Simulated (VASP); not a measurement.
B5W2, 14 atoms in the cell. The cell holds a slab with vacuum, 14 atoms: a = 3.048 Å, b = 14.847 Å, c = 10.826 Å, α = 90.00°, β = 90.00°, γ = 84.23°. The cell was built by a generator and needn't be a form met in nature.

| Quantity | Value |
| --- | --- |
| Program | VASP 6.6.1 |
| Task | single point |
| Functional | PBE |
| Potentials or basis | VASP PAW PBE potentials, release 64 (B, W_sv) |
| Cutoff | 520 eV |
| k mesh | 5 × 1 × 2 |
| Occupations | fermi-dirac, width 0.1 eV |
| Spin | no spin polarisation |
| Dipole correction | no |
| Further INCAR settings | ALGO = Fast; EDIFF = 1e-06; NBANDS = 56; ISYM = 0 |

Potentials or basis: VASP PAW PBE potentials, release 64 (B, W_sv).

Run with:

```bash
$ cat potpaw_PBE.64/B/POTCAR potpaw_PBE.64/W_sv/POTCAR > POTCAR
$ mpirun -np 1 vasp_std > vasp.out
```

Hardware: 1 thread of Intel(R) Xeon(R) Platinum 8488C (Sapphire Rapids), with other jobs on the host.

How long does it take, and how much memory?

Wall time 5.2 min on 1 thread of Intel(R) Xeon(R) Platinum 8488C (Sapphire Rapids), on a shared host, peak memory 0.57 GiB. Counts: scf iterations 26, k points 6.
